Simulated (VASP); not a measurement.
Input:

```
CELL_PARAMETERS angstrom
      0.00000     2.16277     2.16277
      2.16277     0.00000     2.16277
      2.16277     2.16277     0.00000
ATOMIC_POSITIONS crystal
  Ti 0.00000 0.00000 0.00000
  C  0.50000 0.50000 0.50000
```

All values below come from MS2 meta-GGA, VASP's PBE PAW potentials (set 64) (plane waves; VASP). Settings: 520 eV cut-off, 14×14×14 Γ-centred mesh, first-order Methfessel-Paxton smearing of 0.10 eV, potentials Ti_sv C.

### Question
The job: TiC (rock salt), 2 atoms, MS2, static run, 520 eV, 14×14×14 Γ-centred mesh. Roughly how much core time does it take on a busy server core?

### Answer
About 90 core-seconds (one run on a shared machine, a rough figure). It had 104 irreducible k-points, 12 bands, up to 556 plane waves and 28 electronic steps.

The compound is TiC in the rock salt structure. It was relaxed first.
